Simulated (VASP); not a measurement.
Band gaps of SnO2 (rutile) from VASP (PAW), without and with spin-orbit coupling. Semilocal levels are at their own relaxed cell, hybrids and mBJ at PBE's; 0.00 means no gap at that level.

The cell of the LDA run:

SnO₂ has the tetragonal space group P4₂/mnm (No. 136), the rutile structure, Pearson symbol tP6. Lattice parameters: a = 4.7288 Å, b = 4.7288 Å, c = 3.1962 Å, α = 90.00°, β = 90.00°, γ = 90.00°. Sn on 2a is coordinated by 6 O at 2.046–2.058 Å (octahedral). O on 4f is coordinated by 3 Sn at 2.046–2.058 Å (trigonal planar). (Neighbours: up to the widest gap in distance over summed covalent radii, below 1.35, at either atom; cation-cation and far metal-metal contacts left out.)

| level | gap without SOC (eV) | gap with SOC (eV) | shift (eV) |
|---|---|---|---|
| LDA | 1.14 | ___ | ___ |
| PBE | 0.64 | ___ | ___ |

Problem. Some entries are withheld; supply them.

Solution. 
- PBE, gap with SOC (eV): 0.64
- PBE, shift (eV): +0.00
- LDA, gap with SOC (eV): 1.14
- LDA, shift (eV): +0.00

Only levels that ran to the end are used. Left out are those held back, those with too coarse a band path, GW runs whose mesh misses a band edge, hybrids' fits of cells that aren't cubic and levels without matching references; a question may draw on a part of the rest.

The compound is SnO2 in the rutile structure.
